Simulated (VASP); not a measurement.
```yaml
crystal:
  lattice:
    - [2.91000, 0.00000, 0.00000]
    - [0.00000, 2.91000, 0.00000]
    - [0.00000, 0.00000, 2.91000]
  atoms:
    - { symbol: Al, position: [0.50000, 0.50000, 0.50000] }
    - { symbol: Fe, position: [0.00000, 0.00000, 0.00000] }
```

The base run (VASP): PBE GGA, plane waves, VASP's PBE PAW potentials (set 64). Run with 400 eV cut-off, 11×11×11 Γ-centred mesh, first-order Methfessel-Paxton smearing of 0.10 eV, potentials Al Fe.

One setting is varied; ΔE counts from the most expensive setting. The base run took about 4 core-seconds. The timings are rough (shared machines, no repeats); factors under 2 mean little.

Pressures at a finite cut-off, here 400 eV, hold a Pulay part, which wasn't tested here.

```
setting                          cost over the base run  electronic steps  ΔE (meV/atom)  pressure (GPa)
-------------------------------  ----------------------  ----------------  -------------  --------------
KPOINTS 4×4×4 Γ-centred mesh       within a factor of 2                13          -49.4           -8.26
KPOINTS 7×7×7 Γ-centred mesh       within a factor of 2                12           -5.8           -7.37
KPOINTS 8×8×8 Γ-centred mesh       within a factor of 2                12            9.6           -7.10
KPOINTS 10×10×10 Γ-centred mesh    within a factor of 2                12           -1.6           -7.29
base run                                      reference                12            1.7           -7.29
KPOINTS 12×12×12 Γ-centred mesh    within a factor of 2                12           -2.8           -7.35
KPOINTS 15×15×15 Γ-centred mesh    within a factor of 2                12           -1.3           -7.33
KPOINTS 16×16×16 Γ-centred mesh           about 2 times                12            0.0           -7.28
```

Left out are runs that failed, have no time on record or changed the cell.

The compound is FeAl in the CsCl type structure. The cell was not relaxed at this level. All runs are without spin polarisation, whereas PBE's ground state for this compound is ferromagnetic, so the pressures are those of the non-magnetic state.
